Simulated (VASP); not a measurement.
These are r2SCAN meta-GGA, VASP's PBE PAW potentials (set 64) (plane waves; VASP) values and carry that method's errors.

The input files of a VASP run:

KPOINTS:
```
Automatic mesh
0
Gamma
5 5 5
0 0 0
```

INCAR:
```
SYSTEM = F
PREC = Accurate
ENCUT = 520
EDIFF = 1E-6
NELM = 100
ALGO = Normal
LREAL = .FALSE.
LASPH = .TRUE.
ISMEAR = 0
SIGMA = 0.05
METAGGA = R2SCAN
LMIXTAU = .TRUE.
LWAVE = .FALSE.
LCHARG = .FALSE.
IBRION = 2
ISIF = 3
NSW = 60
EDIFFG = -0.02
```

File POSCAR:
```
F
1
    4.4250014062    -0.0000000000     0.0000000000
   -0.0000000000     4.4250014062     0.0000000000
    0.0000000000     0.0000000000     4.4250014062
F
8
Direct
  0.0000000000   0.0000000000   0.0000000000
  0.5000000000   0.5000000000   0.5000000000
  0.2500000000   0.5000000000   0.0000000000
  0.0000000000   0.7500000000   0.5000000000
  0.7500000000   0.5000000000   0.0000000000
  0.0000000000   0.2500000000   0.5000000000
  0.5000000000   0.0000000000   0.7500000000
  0.5000000000   0.0000000000   0.2500000000
```

POTCAR, in this order: F (PBE.64 set). Program: vasp_std.

Energy and stress use the plane-wave basis of the starting cell.

Q: Estimate the energy per atom (σ→0), volume per atom, band gap (on the k-mesh).

A: 
```yaml
energy per atom (σ→0): -1.991 eV/atom
band gap (on the k-mesh): none (metal, semimetal or under 0.01 eV)
volume_per_atom: 8.96 Å³/atom
```

### OSZICAR
```
...
DAV:   4    -0.159438458319E+02   -0.16962E-03   -0.13028E-03   736   0.254E-01    0.588E-02
DAV:   5    -0.159425327049E+02    0.13131E-02   -0.12760E-03   660   0.379E-01    0.214E-02
DAV:   6    -0.159442045767E+02   -0.16719E-02   -0.45963E-04   660   0.242E-01    0.552E-03
DAV:   7    -0.159442041505E+02    0.42626E-06   -0.15931E-05   660   0.456E-02    0.279E-03
DAV:   8    -0.159442203285E+02   -0.16178E-04   -0.40896E-06   512   0.219E-02    0.915E-04
DAV:   9    -0.159442286480E+02   -0.83196E-05   -0.23359E-06   340   0.173E-02    0.263E-04
DAV:  10    -0.159442289660E+02   -0.31795E-06   -0.67821E-08   330   0.270E-03
   4 F= -.15944229E+02 E0= -.15926713E+02  d E =-.554250E+00
```

This is a hypothetical atomic crystal of fluorine, not the real solid, which is made of F₂ molecules. Its sites come from a Crystallography Open Database entry (Pm-3n, a = 6.67 Å) for the molecular solid, but each molecule's site holds a single atom here, so the cell shrinks far below the measured one. The metallic state and the small volume say nothing about real solid fluorine. The run relaxes this cell without spin polarisation, and magnetic states weren't tried. Symmetry was kept, so distortions that lower it aren't found. The k-mesh is coarse (spacing up to 0.30 per Å, 2π included), so the numbers may not be converged in it. The start is the result of an earlier pass.
